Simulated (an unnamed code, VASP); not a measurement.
# MgHF in two plane-wave programs, part 2 of 2

Wanted: the spread between two codes on one cell, functional and k mesh. The cell is taken from a series of runs on this material, whose earlier steps may have relaxed, scaled, displaced or heated it; both programs get it as it stands.

VASP 6.6.1 and the unnamed code.

So far: The starting structure; VASP: relaxation of cell and atoms, PBE.

## 3. The unnamed code: relaxation of cell and atoms, PBE

Level of this step: the unnamed code beside VASP: Kohn-Sham DFT, plane waves, PBE (unnamed code).

The unnamed code runs on its PAW soft_1 files.

The same cell, functional, mesh and smearing now go to the unnamed code, which takes its cutoff from its data sets.

Input file input.yaml:

```yaml
crystal:
  lattice:
    - [3.221, 0.0, 0.0]
    - [0.0, 3.221, 0.0]
    - [0.0, 0.0, 5.286]
  atoms:
    - { symbol: Mg, position: [0.5, 0.0, 0.7909] }
    - { symbol: Mg, position: [0.0, 0.5, 0.2091] }
    - { symbol: F, position: [0.5, 0.0, 0.3516] }
    - { symbol: F, position: [0.0, 0.5, 0.6484] }
    - { symbol: H, position: [0.5, 0.5, 0.0] }
    - { symbol: H, position: [0.0, 0.0, 0.0] }
kpoints:
  mp_grid: { grid: [8, 8, 5] }
scf:
  occupations: { method: fermi_dirac, width: 0.05 }
hamiltonian:
  xc: pbe
  pseudopotentials: { kind: paw, paw: { folder: soft_1 } }
relax:
  f_tol: 0.015
  max_steps: 70
  cell: {}
output:
  forces: true
  stress: true
```

Run with:

```
$ dft run input.yaml --threads 4 --pin off --max-ram 10240MiB --backend cpu --events-out ev --progress --plain --runs-dir out
```

Numbers of over 12 decimals in the logs are rounded to 6 here.

What it wrote:

```text
Engine: dft, x86_64-unknown-linux-gnu
Pseudopotentials: kind: paw
Pseudopotential: Mg, paw, valence charge 10, recommended cutoff 420 eV (normal), soft_1/Mg.paw
Pseudopotential: F, paw, valence charge 7, recommended cutoff 420 eV (normal), soft_1/F.paw
Pseudopotential: H, paw, valence charge 1, recommended cutoff 420 eV (normal), soft_1/H.paw
Functional definition: PBE
  parameter kappa = 0.804
  parameter beta = 0.066725
  exchange = pbe_x(kappa = kappa, mu = beta*pi^2/3)
  correlation = pbe_c(beta = beta)
Crystal: 6 atoms, lattice volume = 54.841 Å³
Basis set: ecut = 420 eV, 1073 PW (Γ), exchange–correlation on 48×48×72 points (8 copies of the dense FFT grid, shifted against one another)
Bands: 24, of which v1, the nominal top of the filled ones, is band 18 counted from 1 (17 counted from 0)
Symmetry: 16 space group operations
Space group: P4/nmm (ITA 129), of the structure as read, at distance tolerance 3.8e-5 Å
k-points: 45 of 320
Non-local potential: Mg, projectors of the file, l = 0: 3, l = 1: 2, l = 2: 1
Non-local potential: F, projectors of the file, l = 0: 2, l = 1: 2, l = 2: 1
Non-local potential: H, projectors of the file, l = 0: 2, l = 1: 1
PAW form: soft (Blöchl's): semilocal exchange-correlation on the pseudo side does not see the compensation charge
PAW one-centre angular grid: Mg, 110 points (default); XC on 64 Gauss nodes
PAW one-centre angular grid: F, 110 points (default); XC on 64 Gauss nodes
PAW one-centre angular grid: H, 110 points (default); XC on 64 Gauss nodes
Initial density: superposition of atomic densities (chi_scale 0.1, normalization cell, long waves kept (reshape's long-wave potential 0.72 eV rms))
Initial wavefunctions: pseudopotential atomic-orbital guess
Functional: x = pbe(κ = 0.804, μ = 0.219515), c = pbe(β = 0.066725)
SCF iter   1: F=—  HF=-5512.330983 eV  |F-HF|=—  |Δ(HF+E_count)|=         —  Δρ=3.00e-1  dr2=6.22e1  ethr=3.10e-3  ⟨swp⟩=6.6  Hψ=5839  notcnv=0
preconditioner: auto → none  [insulator: Δε(μ)=0.300 eV  Ē_g=12.385 eV  σ=0.050 eV  W_gap=0.88  n_scr=16 (ndim 8)  ℏωp=22.4 eV  f_vac=0.000  D(μ)=0.28/eV (n_scr^D=0)  ε∞_Penn≈4.3]
SCF iter   2: F=—  HF=-5502.428492 eV  |F-HF|=—  |Δ(HF+E_count)|=    9.90e0  Δρ=1.18e-1  dr2=8.01e0  ethr=3.10e-3  ⟨swp⟩=3.9  Hψ=2706  notcnv=0  defer=51
SCF iter   3: F=—  HF=-5500.499376 eV  |F-HF|=—  |Δ(HF+E_count)|=    1.93e0  Δρ=2.80e-2  dr2=1.03e0  ethr=3.10e-3  ⟨swp⟩=3.5  Hψ=2111  notcnv=0  defer=58
SCF iter   4: F=—  HF=-5500.151895 eV  |F-HF|=—  |Δ(HF+E_count)|=   3.47e-1  Δρ=1.51e-2  dr2=2.20e-1  ethr=2.87e-3  ⟨swp⟩=2.4  Hψ=1670  notcnv=0  defer=70
SCF iter   5: F=—  HF=-5500.079599 eV  |F-HF|=—  |Δ(HF+E_count)|=   7.23e-2  Δρ=2.74e-3  dr2=5.09e-3  ethr=6.11e-4  ⟨swp⟩=3.2  Hψ=1759  notcnv=0  defer=70
SCF iter   6: F=—  HF=-5500.079639 eV  |F-HF|=—  |Δ(HF+E_count)|=   3.93e-5  Δρ=9.92e-4  dr2=2.57e-4  ethr=1.41e-5  ⟨swp⟩=2.0  Hψ=2229  notcnv=0  defer=70
SCF iter   7: F=—  HF=-5500.079437 eV  |F-HF|=—  |Δ(HF+E_count)|=   2.02e-4  Δρ=1.37e-4  dr2=7.47e-6  ethr=7.14e-7  ⟨swp⟩=2.0  Hψ=1819  notcnv=0  defer=70
SCF iter   8: F=—  HF=-5500.079075 eV  |F-HF|=—  |Δ(HF+E_count)|=   3.62e-4  Δρ=2.40e-5  dr2=5.01e-7  ethr=2.07e-8  ⟨swp⟩=2.0  Hψ=1813  notcnv=0  defer=70
SCF iter   9: F=-5500.079075 eV  HF=-5500.079075 eV  |F-HF|=1.09e-8  |Δ(HF+E_count)|=   1.51e-7  Δρ=4.20e-6  dr2=1.35e-8  ethr=2.78e-10  ⟨swp⟩=4.4  Hψ=3626  notcnv=0
SCF 1 converged in 9 iterations: F = -5500.079075 eV  dr2 = 1.35e-8
  greatest PAW one-centre occupation: 1.000 electrons in one spin orbital (limit 2), on the Mg atom at site 1 (counted from 0), in its partial waves of l = 0
relax step   1: F+E_penalty+E_count = -5500.07907495 eV  Δ(F+E_penalty+E_count) = +0.000e0 eV  max|allowed force component| = 1.019e0 eV/Å  Δτ_max = 0.0000 Å  P = -1.697 GPa  Ω = 54.841 Å³  (9 SCF iters, dr2 threshold 1.00e-7 eV, accepted)
[...]
relax step   7: F+E_penalty+E_count = -5500.37183378 eV  Δ(F+E_penalty+E_count) = +2.343e-6 eV  max|allowed force component| = 2.938e-3 eV/Å  Δτ_max = 0.0013 Å  P = +0.009 GPa  Ω = 55.132 Å³  energy of the carried Pulay correction = -5.543e-4 eV  (6 SCF iters, dr2 threshold 1.34e-8 eV, accepted)
[...]
relax step   8: F+E_penalty+E_count = -5500.37505202 eV  Δ(F+E_penalty+E_count) = -3.218e-3 eV  max|allowed force component| = 2.724e-3 eV/Å  Δτ_max = 0.0000 Å  P = +0.105 GPa  Ω = 55.132 Å³  stress off target by 2.09e-1 GPa  SCF on the basis re-selected at this cell (its energy is not comparable with the rows above)  (6 SCF iters)
[...]
relax step   9: F+E_penalty+E_count = -5500.37497473 eV  Δ(F+E_penalty+E_count) = +7.729e-5 eV  max|allowed force component| = 1.127e-3 eV/Å  Δτ_max = 0.0012 Å  P = +0.017 GPa  Ω = 55.284 Å³  energy of the carried Pulay correction = -2.917e-4 eV  (6 SCF iters, dr2 threshold 1.09e-7 eV, accepted)
[...]
relax step  10: F+E_penalty+E_count = -5500.37527000 eV  Δ(F+E_penalty+E_count) = -2.953e-4 eV  max|allowed force component| = 1.112e-3 eV/Å  Δτ_max = 0.0000 Å  P = +0.019 GPa  Ω = 55.284 Å³  stress off target by 3.17e-2 GPa  SCF on the basis re-selected at this cell (its energy is not comparable with the rows above)  (6 SCF iters)
basis re-selected at this cell: Δ(F+E_penalty+E_count) = -2.953e-4 eV, ΔP = +0.002 GPa vs the last step (what re-selecting the basis moved, of the pressure what is left beyond the Pulay correction that the steps carried, after the strain that the cell walked since its last selection, with what the two solves' SCF thresholds leave and, on support functions, any second-order correction that the steps lacked; it is no m [...]
SCF converged after 6 iterations
Free energy (F): -5500.375270 eV
Harris-Foulkes:  -5500.375270 eV  (|F-HF|=0.00e0)
Internal energy: -5500.375270 eV  (E = F + TS)
E sigma→0 (E₀):  -5500.375270 eV
Fermi energy:    7.356195 eV
--- Per-component energies (eV) ---
  E_band       = -750.264174
  E_kinetic    = 568.462963
  E_local      = -4304.038641  (includes V_loc(G=0)·N_el)
  E_nonlocal   = 564.585494
  E_hartree    = 1475.233436
  E_xc         = -227.918269
  E_vxc        = -292.955129  (∫ρ·V_xc dr)
  E_paw        = -1014.364759  (= ΣΔE_a)
  E_vpaw       = -236.784662  (= ΣTr[D̂ρ^β])
  E_aug_tail   = -0.001066  (compensation charges beyond the density's cutoff)
  E_ewald      = -2562.334427
  E_smearing   = -0.000000  (= −TS)
  E_closure    = -0.000000  (closes the sum)
  Σ components = -5500.375270   (vs F -5500.375270, Δ=0.00e0)
--- Forces (eV/Å), atoms counted from 1 ---
  atom   1  Mg    -0.00000000    -0.00000000    -0.00111203
  atom   2  Mg     0.00000000     0.00000000     0.00111203
  atom   3  F     -0.00000000    -0.00000000    -0.00093679
  atom   4  F      0.00000000     0.00000000     0.00093679
  atom   5  H     -0.00000000    -0.00000000    -0.00000000
  atom   6  H      0.00000000     0.00000000    -0.00000000
  max |Σ_I F_I| component: 2.17e-19 eV/Å
--- Stress (GPa, compression-positive) ---
        0.031685       0.000000      -0.000000
        0.000000       0.031685      -0.000000
       -0.000000      -0.000000      -0.007267
  P = ⅓ Tr σ = 0.0187 GPa (0.187 kbar)
--- Relaxed structure (8 steps of the walk, 8 accepted, 2 SCFs on fresh bases) ---
  F+E_penalty+E_count = -5500.37527000 eV   max|allowed force component| = 1.112e-3 eV/Å   (the final SCF, on the basis selected at the relaxed cell)
  cell:  # Å, volume = 55.2840 Å³
    - [3.311341, 0, 0]
    - [0, 3.311341, 0]
    - [0, 0, 5.041866]
  atoms:
    - { symbol: Mg, position: [0.5, 0, 0.777576] }
    - { symbol: Mg, position: [0, 0.5, 0.222424] }
    - { symbol: F, position: [0.5, 0, 0.385233] }
    - { symbol: F, position: [0, 0.5, 0.614767] }
    - { symbol: H, position: [0.5, 0.5, -1.0939106293207266e-19] }
    - { symbol: H, position: [0, 0, -1.0939106293207235e-19] }
```

It took 15 s on 4 threads of Intel Xeon at 2.80GHz (Skylake/Cascade Lake), shared host; peak memory 0.45 GiB.

Reading the cycles: dr2 is the Hartree energy of the density residual (eV), the measure of convergence; HF is the Harris–Foulkes estimate of the energy, which meets the free energy F at convergence.

## 4. Differences

Known differences besides the potentials themselves: the data sets hold 36 valence electrons in the unnamed code (on its PAW soft_1 files) and 20 in VASP; the cutoff is 420 eV in the unnamed code and 600 eV in VASP; the unnamed code adds a Pulay correction to the stress that steers its cell, VASP none. Total energies have different zeros and are not compared.

The two programs side by side:

| quantity | unnamed code | VASP | difference |
| --- | --- | --- | --- |
| volume (Å³) | 55.28 | 54.67 | +1.12 % |
| edge a after relaxation, in the typed setting (Å) | 3.311 | 3.294 | +0.53 % |
| edge c after relaxation, in the typed setting (Å) | 5.042 | 5.039 | +0.06 % |

## 5. What came out

* difference in volume (relaxation of cell and atoms, PBE): 1.1 %

In words: The difference in volume is 1.1 % (relaxation of cell and atoms, PBE), within the 1.2 % picked in this series as the mark of a large difference, as far as the stopping tolerances let one tell. The data sets hold unlike numbers of valence electrons (36 in the unnamed code and 20 in VASP), so part of the differences may come from the potentials. How closely two codes agree says nothing of how well the functional describes the real material.

[Lines on the potential files, build, host, timing and source positions are cut from VASP's logs without a mark.]

[Logs are printed without paths, hosts, clocks, repeated set-up lines and the standing remarks that a program may print on its own settings, such as how far it seeks lower states.]

[Hosts, paths, dates, database ids (printed as entryN), source tags and the programs' standing remarks are cut or masked in the printed files.]

[VASP runs that did not converge can be left out without a line of their own.]
